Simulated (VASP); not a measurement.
A convergence study with VASP on GaP (zinc blende): a few settings are varied, all else stays as given below, so the limit is that of these other settings.

```yaml
crystal:
  lattice:
    - [0.00000, 2.72500, 2.72500]
    - [2.72500, 0.00000, 2.72500]
    - [2.72500, 2.72500, 0.00000]
  atoms:
    - { symbol: Ga, position: [0.00000, 0.00000, 0.00000] }
    - { symbol: P, position: [0.25000, 0.25000, 0.25000] }
```

These are LDA (Ceperley-Alder, Perdew-Zunger), VASP's LDA PAW potentials (set 64) (plane waves; VASP 6.6.1) values and carry that method's errors. The last row used: 550 eV cut-off, 15×15×15 Γ-centred mesh, second-order Methfessel-Paxton smearing of 0.40 eV, potentials Ga_d P.

Gaps are read on the run's mesh, which can miss a band edge.

```tsv
setting	E (eV/atom)	pressure (GPa)	gap on the mesh (eV)	irreducible k-points
ISMEAR = -1, SIGMA = 0.01, 4×4×4 mesh	-5.1446	-2.23	1.456	8
ISMEAR = -1, SIGMA = 0.1, 4×4×4 mesh	-5.1446	-2.23	1.456	8
ISMEAR = 0, SIGMA = 0.01, 4×4×4 mesh	-5.1446	-2.23	1.456	8
ISMEAR = 0, SIGMA = 0.2, 4×4×4 mesh	-5.1446	-2.23	1.456	8
ISMEAR = 1, SIGMA = 0.05, 4×4×4 mesh	-5.1446	-2.23	1.456	8
ISMEAR = 1, SIGMA = 0.2, 4×4×4 mesh	-5.1444	-2.23	1.456	8
ISMEAR = 2, SIGMA = 0.05, 4×4×4 mesh	-5.1446	-2.23	1.456	8
ISMEAR = 2, SIGMA = 0.2, 4×4×4 mesh	-5.1444	-2.23	1.456	8
ISMEAR = -1, SIGMA = 0.01, 9×9×9 mesh	-5.2210	-2.62	1.445	35
ISMEAR = -1, SIGMA = 0.2, 9×9×9 mesh	-5.2204	-2.62	1.446	35
ISMEAR = 0, SIGMA = 0.01, 9×9×9 mesh	-5.2210	-2.62	1.445	35
ISMEAR = 0, SIGMA = 0.4, 9×9×9 mesh	-5.2210	-2.62	1.446	35
ISMEAR = 1, SIGMA = 0.05, 9×9×9 mesh	-5.2210	-2.62	1.445	35
ISMEAR = 1, SIGMA = 0.4, 9×9×9 mesh	-5.2209	-2.63	1.446	35
ISMEAR = 2, SIGMA = 0.05, 9×9×9 mesh	-5.2210	-2.62	1.445	35
ISMEAR = 2, SIGMA = 0.4, 9×9×9 mesh	-5.2209	-2.62	1.445	35
ISMEAR = -1, SIGMA = 0.05, 15×15×15 mesh	-5.2217	-2.61	1.455	120
ISMEAR = -1, SIGMA = 0.2, 15×15×15 mesh	-5.2211	-2.61	1.455	120
ISMEAR = 0, SIGMA = 0.1, 15×15×15 mesh	-5.2217	-2.61	1.455	120
ISMEAR = 0, SIGMA = 0.4, 15×15×15 mesh	-5.2216	-2.61	1.455	120
ISMEAR = 1, SIGMA = 0.1, 15×15×15 mesh	-5.2216	-2.61	1.455	120
ISMEAR = 1, SIGMA = 0.4, 15×15×15 mesh	-5.2217	-2.62	1.455	120
ISMEAR = 2, SIGMA = 0.1, 15×15×15 mesh	-5.2217	-2.61	1.455	120
ISMEAR = 2, SIGMA = 0.4, 15×15×15 mesh	-5.2216	-2.62	1.455	120
```

Left out are rungs that failed or repeat a setting and relaxations that didn't move; long series are thinned to 24 rows.

The compound is GaP in the zinc blende structure. The cell was not relaxed at this level.
